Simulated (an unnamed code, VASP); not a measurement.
# Cross-check of AlBiTe3 between VASP and the unnamed code, part 2 of 2

One calculation is typed for both programs; each brings its own data sets. How far apart do they land? The cell is generated by rule, not measured, and may not be a known phase. The cell is taken from a series of runs on this material, whose earlier steps may have relaxed, scaled, displaced or heated it; both programs get it as it stands.

VASP 6.6.1 and the unnamed code.

So far: The starting structure; VASP: zone-centre phonons, LDA.

The structure was built from a prototype and need not be the compound's stable phase.

## 3. The unnamed code: zone-centre phonons, LDA

Level of this step: the unnamed code beside VASP: Kohn-Sham DFT, plane waves, LDA (unnamed code).

Unnamed-code runs on norm-conserving files, of PseudoDojo where its log says so.

The same cell, functional (in two slightly different forms), mesh and smearing now go to the unnamed code, which takes its cutoff from its data sets.

Contents of input.yaml:

```yaml
crystal:
  lattice:
    - [5.21634627, 0.0, 0.0]
    - [0.0, 5.21634627, 0.0]
    - [0.0, 0.0, 5.21634627]
  atoms:
    - { symbol: Bi, position: [0.0, 0.0, 0.0] }
    - { symbol: Al, position: [0.5, 0.5, 0.5] }
    - { symbol: Te, position: [0.5, 0.5, 0.0] }
    - { symbol: Te, position: [0.5, 0.0, 0.5] }
    - { symbol: Te, position: [0.0, 0.5, 0.5] }
kpoints:
  mp_grid: { grid: [6, 6, 6] }
hamiltonian:
  xc: lda
  pseudopotentials: { kind: nc, accuracy: standard }
scf:
  occupations: { method: gaussian, width: 0.27211 }
output:
  eigenvalues: true
phonons:
  method: dfpt
  qmesh: [2, 2, 2]
  temperatures: { t_max: 1000, t_step: 50 }
  qpath:
    path:
      - [[0.0, 0.0, 0.0], [0.0, 0.5, 0.0], [0.5, 0.5, 0.0], [0.0, 0.0, 0.0], [0.5, 0.5, 0.5], [0.0, 0.5, 0.0]]
      - [[0.5, 0.5, 0.5], [0.5, 0.5, 0.0]]
    npoints: 12
```

Started as:

```bash
> dft run input.yaml --threads 4 --pin off --max-ram 8192MiB --backend cpu --events-out ev --progress --plain --runs-dir out
```

What it wrote:

```text
Engine: dft, x86_64-unknown-linux-gnu
Pseudopotentials: kind: nc
Pseudopotential: Bi, nc, valence charge 15, recommended cutoff 952.398519 eV (normal), Bi.nc.paw (PseudoDojo's, or run here from an input of PseudoDojo's; its table is named by hamiltonian.pseudopotentials.accuracy)
Pseudopotential: Al, nc, valence charge 3, recommended cutoff 598.650497 eV (normal), Al.nc.paw (PseudoDojo's, or run here from an input of PseudoDojo's; its table is named by hamiltonian.pseudopotentials.accuracy)
Pseudopotential: Te, nc, valence charge 16, recommended cutoff 1120 eV (normal), Te.nc.paw (PseudoDojo's, or run here from an input of PseudoDojo's; its table is named by hamiltonian.pseudopotentials.accuracy)
Functional definition: SPW92
  exchange = slater_x
  correlation = pw_c
Crystal: 5 atoms, lattice volume = 141.938 Å³
Basis set: ecut = 1120 eV, 12053 PW (Γ), exchange–correlation on 120×120×120 points (8 copies of the dense FFT grid, shifted against one another)
Bands: 40, of which v1, the nominal top of the filled ones, is band 33 counted from 1 (32 counted from 0)
Symmetry: 48 space group operations
k-points: 20 of 216
Non-local potential: Bi, projectors of the file, l = 0: 2, l = 1: 2, l = 2: 2, l = 3: 2
Non-local potential: Al, projectors of the file, l = 0: 2, l = 1: 2, l = 2: 2
Non-local potential: Te, projectors of the file, l = 0: 3, l = 1: 2, l = 2: 2, l = 3: 2
Initial density: superposition of atomic densities (chi_scale 0.1, normalization cell, long waves kept (reshape's long-wave potential 0.00 eV rms))
Initial wavefunctions: pseudopotential atomic-orbital guess
Functional: x = slater, c = lda
SCF iter   1: F=—  HF=-10822.163305 eV  |F-HF|=—  |Δ(HF+E_count)|=         —  Δρ=2.23e-2  dr2=2.21e0  ethr=3.10e-3  ⟨swp⟩=7.7  Hψ=3314  notcnv=0
preconditioner: auto → Kerker (q_TF=auto, 2.401 Å⁻¹)  [metal: Δε(μ)=0.025 eV  Ē_g=8.380 eV  σ=0.272 eV  W_gap=0.05  n_scr=26 (ndim 8)  ℏωp=15.9 eV  f_vac=0.000  D(μ)=4.21/eV (n_scr^D=26)]
SCF iter   2: F=—  HF=-10821.832606 eV  |F-HF|=—  |Δ(HF+E_count)|=   3.31e-1  Δρ=1.30e-2  dr2=7.10e-1  ethr=3.10e-3  ⟨swp⟩=1.0  Hψ=960  notcnv=0
SCF iter   3: F=—  HF=-10821.670959 eV  |F-HF|=—  |Δ(HF+E_count)|=   1.62e-1  Δρ=1.78e-3  dr2=6.27e-3  ethr=1.08e-3  ⟨swp⟩=1.9  Hψ=897  notcnv=0
SCF iter   4: F=—  HF=-10821.672486 eV  |F-HF|=—  |Δ(HF+E_count)|=   1.53e-3  Δρ=5.57e-4  dr2=5.86e-4  ethr=9.50e-6  ⟨swp⟩=3.0  Hψ=1752  notcnv=0  defer=10
SCF iter   5: F=—  HF=-10821.672363 eV  |F-HF|=—  |Δ(HF+E_count)|=   1.22e-4  Δρ=2.51e-4  dr2=1.04e-4  ethr=8.88e-7  ⟨swp⟩=2.9  Hψ=1494  notcnv=0  defer=10
SCF iter   6: F=—  HF=-10821.672338 eV  |F-HF|=—  |Δ(HF+E_count)|=   2.50e-5  Δρ=7.17e-5  dr2=8.53e-6  ethr=1.57e-7  ⟨swp⟩=1.7  Hψ=837  notcnv=0  defer=10
SCF iter   7: F=—  HF=-10821.672348 eV  |F-HF|=—  |Δ(HF+E_count)|=   9.30e-6  Δρ=1.53e-5  dr2=5.00e-7  ethr=1.29e-8  ⟨swp⟩=2.1  Hψ=1104  notcnv=0  defer=10
SCF iter   8: F=—  HF=-10821.672153 eV  |F-HF|=—  |Δ(HF+E_count)|=   1.95e-4  Δρ=3.36e-6  dr2=1.99e-8  ethr=7.58e-10  ⟨swp⟩=2.0  Hψ=1005  notcnv=0  defer=13
SCF iter   9: F=—  HF=-10821.672153 eV  |F-HF|=—  |Δ(HF+E_count)|=   1.01e-9  Δρ=5.88e-7  dr2=3.81e-10  ethr=3.02e-11  ⟨swp⟩=2.0  Hψ=1041  notcnv=0  defer=13
SCF iter  10: F=-10821.672153 eV  HF=-10821.672153 eV  |F-HF|=3.64e-12  |Δ(HF+E_count)|=  3.46e-11  Δρ=9.13e-8  dr2=9.52e-12  ethr=1.00e-12  ⟨swp⟩=12.0  Hψ=5924  notcnv=0
SCF 1 converged in 10 iterations: F = -10821.672153 eV  dr2 = 9.52e-12
Initial density: read from a saved state, or passed on in memory by an earlier SCF of this step, an earlier step, the calling program or the single point that the run made first
iter 1 solved again at ethr=6.56e-7 eV; its pass at ethr=3.10e-3 eV (dr2=4.33e-4 eV) is discarded
SCF iter   1: F=—  HF=-10821.672353 eV  |F-HF|=—  |Δ(HF+E_count)|=         —  Δρ=1.35e-6  dr2=2.12e-9  ethr=6.56e-7  ⟨swp⟩=3.4  Hψ=5753  notcnv=0
eigensolver tolerance schedule: the retry pair's looser diagonalisation over-reported the residual by 203832.71 of it (diagonalisation noise at an unbounded share of the residual, at the tolerance the schedule requests for it); recorded, not acted on — ethr = c·dr2/N_el stays at c = 1.0e-1
preconditioner: auto → Kerker (q_TF=auto, 2.401 Å⁻¹)  [metal: Δε(μ)=0.067 eV  Ē_g=8.327 eV  σ=0.272 eV  W_gap=0.14  n_scr=26 (ndim 8)  ℏωp=15.9 eV  f_vac=0.000  D(μ)=4.10/eV (n_scr^D=26)]
SCF iter   2: F=—  HF=-10821.672153 eV  |F-HF|=—  |Δ(HF+E_count)|=   2.00e-4  Δρ=6.16e-7  dr2=5.06e-10  ethr=3.22e-12  ⟨swp⟩=4.9  Hψ=2943  notcnv=0
SCF iter   3: F=—  HF=-10821.672153 eV  |F-HF|=—  |Δ(HF+E_count)|=  8.00e-11  Δρ=4.15e-7  dr2=2.27e-10  ethr=1.00e-12  ⟨swp⟩=1.0  Hψ=800  notcnv=0
SCF iter   4: F=—  HF=-10821.672153 eV  |F-HF|=—  |Δ(HF+E_count)|=  5.28e-11  Δρ=2.16e-7  dr2=6.47e-11  ethr=1.00e-12  ⟨swp⟩=1.0  Hψ=800  notcnv=0
SCF iter   5: F=—  HF=-10821.672153 eV  |F-HF|=—  |Δ(HF+E_count)|=  7.28e-12  Δρ=1.43e-7  dr2=2.80e-11  ethr=1.00e-12  ⟨swp⟩=1.0  Hψ=800  notcnv=0
SCF iter   6: F=-10821.672153 eV  HF=-10821.672153 eV  |F-HF|=3.64e-12  |Δ(HF+E_count)|=  1.27e-11  Δρ=3.42e-8  dr2=1.58e-12  ethr=1.00e-12  ⟨swp⟩=5.1  Hψ=2520  notcnv=0
SCF 2 converged in 6 iterations: F = -10821.672153 eV  dr2 = 1.58e-12
phonons: the bands overlap, so this run is a metal and interpolates without the dipole-dipole term. If the crystal is really an insulator or semiconductor, its LO-TO splitting is missing
NSCF: frozen V_eff on 20 k-points
WARN: eigensolver did not converge in 2 slots of this pass, the one above among them; of largest residual over every band (k=17): 1 band(s) unlocked (lowest unlocked band 39, counted from 0; max residual 2.13e-5 eV among the unlocked bands, 2.13e-5 eV over every band); of lowest unlocked band (k=14): band 39
NSCF: frozen V_eff on 64 k-points
DFPT response loops at q = (0, 0, 0) (fractional): preconditioner auto → Kerker (q_TF=auto, 2.401 Å⁻¹) (partly filled bands, converged f_vac=0.000); β = 1.00, the filter's whole step (`scf.mixing.beta` (0.50) is not read by the response loops under this deck's `scf.mixing.preconditioner`; to damp them name `kerker` or `kerker_dos`, under which they read `scf.mixing.beta`, and type it under 1.00, their step now; both keys bind the ground state too); Broyden in place of MSR1
NSCF: frozen V_eff on 128 k-points
DFPT response loops at q = (0, 0, -0.5) (fractional): mixed as the last ones told, above
NSCF: frozen V_eff on 128 k-points
DFPT response loops at q = (0, -0.5, -0.5) (fractional): mixed as the last ones told, above
NSCF: frozen V_eff on 128 k-points
DFPT response loops at q = (-0.5, -0.5, -0.5) (fractional): mixed as the last ones told, above
SCF converged after 10 iterations
Free energy (F): -10821.672153 eV
Harris-Foulkes:  -10821.672153 eV  (|F-HF|=3.64e-12)
Internal energy: -10821.520479 eV  (E = F + TS)
E sigma→0 (E₀):  -10821.596316 eV
Entropy (-TS):   -0.151674 eV (-30.335 meV/atom)
Fermi energy:    9.701129 eV
--- Per-component energies (eV) ---
  E_band       = -831.580950
  E_kinetic    = 5721.659197
  E_local      = -7298.958801  (includes V_loc(G=0)·N_el)
  E_nonlocal   = -2759.608614
  E_hartree    = 2551.341735
  E_xc         = -2581.444775
  E_vxc        = -1597.356194  (∫ρ·V_xc dr)
  E_ewald      = -6454.509221
  E_smearing   = -0.151674  (= −TS)
  E_closure    = -0.000000  (closes the sum)
  Σ components = -10821.672153   (vs F -10821.672153, Δ=0.00e0)
--- Band table (eV; the first three rows and the last of 20) ---
  k-point 0: bands = [... 29 lower, 8.1411, 8.3157, 8.6890, 8.6890, 8.6890, 12.0203, 12.0203, 12.0203, ... 3 higher]
  k-point 1: bands = [... 29 lower, 7.8757, 8.4681, 8.6281, 8.6281, 9.5507, 11.2979, 11.6893, 11.6893, ... 3 higher]
  k-point 2: bands = [... 29 lower, 7.2884, 8.1002, 8.8539, 8.8539, 9.9462, 11.0313, 11.0313, 11.0767, ... 3 higher]
  k-point 19: bands = [... 29 lower, 8.8200, 10.5393, 10.5393, 10.5393, 11.6618, 11.6618, 11.6618, 12.7057, ... 3 higher]
--- Phonons (Γ-DFPT): 4 representative perturbations + reference (Σ response iterations 11) ---
  ASR residual: 1.069e-4 → 0.000e0 eV/Å²; symmetrization residual: 2.669e-5 eV/Å²
  ASR residual per site (eV/Å²): 2.58e-5 8.28e-5 1.07e-4 1.07e-4 1.07e-4
  Γ frequencies (cm⁻¹): -70.47 -70.47 -70.47 -62.86 -62.86 -62.86 0.00 0.00 0.00 24.54 24.54 24.54 306.50 306.50 306.50
--- Phonons (arbitrary-q DFPT): 4 irreducible q on the 2×2×2 mesh ---
  q = [0.0000, 0.0000, 0.0000] (star 1, of the zone-centre solve; hermiticity 4.50e-6, symmetrization 1.57e-14): -70.47 -70.47 -70.47 -62.86 -62.86 -62.86 0.00 0.00 0.00 24.54 24.54 24.54 306.50 306.50 306.50
  q = [0.0000, 0.0000, -0.5000] (star 3, 9 solved perturbations in 504 linear systems a pass and spin channel, the states on 64 of 216 k-point pairs; hermiticity 1.06e-6, symmetrization 4.61e-13, the responses' own estimated error 9.1e-5 eV/Å²): -92.71 -66.54 -66.54 -65.64 -65.64 -57.97 -39.69 -10.21 -10.21 37.56 37.56 158.44 291.01 306.77 306.77
  q = [0.0000, -0.5000, -0.5000] (star 3, 9 solved perturbations in 504 linear systems a pass and spin channel, the states on 64 of 216 k-point pairs; hermiticity 1.39e-6, symmetrization 8.82e-13, the responses' own estimated error 1.1e-4 eV/Å²): -100.57 -79.13 -79.13 -59.26 -59.26 -45.89 -23.81 -23.81 20.96 55.78 152.18 172.49 294.15 294.15 309.10
  q = [-0.5000, -0.5000, -0.5000] (star 1, 4 solved perturbations in 184 linear systems a pass and spin channel, the states on 64 of 216 k-point pairs; hermiticity 1.60e-6, symmetrization 1.01e-12, the responses' own estimated error 1.0e-4 eV/Å²): -84.92 -84.92 -84.92 -59.51 -59.51 -59.51 46.68 46.68 46.68 150.46 150.46 178.78 301.34 301.34 301.34
  sum rule: each row above includes the acoustic sum rule's correction from the zone centre's row sums; it moved no ω² by more than (0.91 cm⁻¹)²
  mesh force constants: q→R imaginary residual 3.66e-18; ASR residual 1.069e-4 → 0.000e0 eV/Å²; symmetrization residual 7.994e-15 eV/Å²
  interpolated dispersion: 74 rows × 15 modes
  density of states and harmonic sums: on the 12×12×12 q-mesh, interpolated from the force constants of a 2×2×2 supercell (no non-analytic term)
  largest difference from the sums on the solved wave vectors: F 1.62e-1 eV, S 2.12e-4 and C_V 4.94e-5 eV/K
  zero-point energy: 0.077927 eV/cell   skipped modes (ω ≤ 0): 641, of them read as no rigid motion or as one in doubt: 638 (7.675e0 modes/cell left out, lowest -100.57 cm⁻¹)   left out of the sums: 5.12e-1 of the cell's modes: C_V's classical limit lies that fraction below 3 k_B per atom; for a crystal, a wire or a layer, F and S can be off by more, and a phonons.interpolated_qmesh denser along its periods is the remedy for the sampling
```

It took 5.5 min on 4 threads of AMD EPYC 9R45 (Zen 5), shared host; peak memory 3.6 GiB.

## 4. Side by side

Known differences besides the potentials themselves: VASP's run holds the zone centre alone; the data sets hold 66 valence electrons in the unnamed code (on norm-conserving files, of PseudoDojo where its log says so) and 36 in VASP; the cutoff is 1120 eV in the unnamed code and 500 eV in VASP; VASP's log shows a relativistic correction to its local exchange, the unnamed code's none. Total energies have different zeros and are not compared.

Compared:

| quantity | unnamed code | VASP | difference |
| --- | --- | --- | --- |
| optical mode 1 to 3 (imaginary, printed as negative) (cm⁻¹) | -70.5 | -69.2 | -1.3 |
| optical mode 4 to 6 (imaginary, printed as negative) (cm⁻¹) | -62.9 | -61.0 | -1.9 |
| optical mode 7 to 9 (cm⁻¹) | 24.5 | 24.3 | +0.2 |
| optical mode 10 to 12 (cm⁻¹) | 306.5 | 311.3 | -1.54 % |

Modes are paired by rising frequency, not by their patterns, so a pair may set unlike modes beside each other; they are those without the splitting of longitudinal modes.

## 5. Outcome

- r.m.s. difference of the optical zone-centre modes, each program's sorted by frequency (zone-centre phonons, LDA): 2.7 cm⁻¹
- difference in optical mode 10 to 12 (zone-centre phonons, LDA): -1.5 %

**Reading.** The r.m.s. difference of the optical zone-centre modes, each program's sorted by frequency is 2.7 cm⁻¹ (zone-centre phonons, LDA). The data sets hold unlike numbers of valence electrons (66 in the unnamed code and 36 in VASP), so part of the differences may come from the potentials. Among the rows given in per cent, the largest difference of the zone-centre phonons, LDA pair is in optical mode 10 to 12, -1.5 %. How closely two codes agree says nothing of how well the functional describes the real material.

[Lines on the potential files, build, host, timing and source positions are cut from VASP's logs without a mark.]

[Logs are printed without paths, hosts, clocks, repeated set-up lines and the standing remarks that a program may print on its own settings, such as how far it seeks lower states.]

[Hosts, paths, dates, database ids (printed as entryN), source tags and the programs' standing remarks are cut or masked in the printed files.]

[VASP runs that did not converge can be left out without a line of their own.]
